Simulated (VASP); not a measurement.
Input:

```yaml
crystal:
  lattice:
    - [0.00000, 3.59309, 3.59309]
    - [3.59309, 0.00000, 3.59309]
    - [3.59309, 3.59309, 0.00000]
  atoms:
    - { symbol: K, position: [0.00000, 0.00000, 0.00000] }
    - { symbol: I, position: [0.50000, 0.50000, 0.50000] }
```

The numbers are results of PBE GGA, VASP's PBE PAW potentials (set 64) (plane waves; VASP), not measurements. Settings: 480 eV cut-off, 8×8×8 Γ-centred mesh, Gaussian smearing of 0.050 eV, potentials K_sv I.

Unless said otherwise, spin-orbit coupling is left out, though it shifts the bands of the heavy elements here.

Each row applies one change to this cell, which was relaxed at other settings and keeps the small stress of the first row; at a fixed cut-off the stress holds a Pulay part, so it need not integrate to ΔE exactly. Stress is in GPa, positive when the cell is compressed; gaps are those on the k-mesh, and 0.00 means metallic.

```csv
change,ΔE (meV/atom),σxx,σyy,σzz,"largest shear component, with its sign (GPa)",gap (eV)
none,0.0,0.00,0.00,0.00,0.00,3.85
shear strain γ_xy = +0.5 %,0.0,0.00,0.00,0.00,-0.02,3.84
shear strain γ_xy = -0.5 %,0.0,0.00,0.00,0.00,0.02,3.84
shear strain γ_xy = +1.0 %,0.1,0.00,0.00,0.00,-0.04,3.84
shear strain γ_xy = -1.0 %,0.1,0.00,0.00,0.00,0.04,3.84
shear strain γ_xy = +1.5 %,0.1,0.00,0.00,0.00,-0.06,3.83
shear strain γ_xy = -1.5 %,0.1,0.00,0.00,0.00,0.06,3.83
shear strain γ_xy = +2.0 %,0.2,0.00,0.00,0.00,-0.08,3.82
shear strain γ_xy = -2.0 %,0.2,0.00,0.00,0.00,0.08,3.82
shear strain γ_xy = +2.5 %,0.3,0.00,0.00,0.00,-0.09,3.82
shear strain γ_xy = -2.5 %,0.3,0.00,0.00,0.00,0.09,3.82
shear strain γ_xy = +3.0 %,0.5,0.00,0.00,0.00,-0.11,3.81
shear strain γ_xy = -3.0 %,0.5,0.00,0.00,0.00,0.11,3.81
```

Failed runs are left out, and for metals the shear rows, which the mesh's noise covers.

The compound is KI in the rock salt structure.
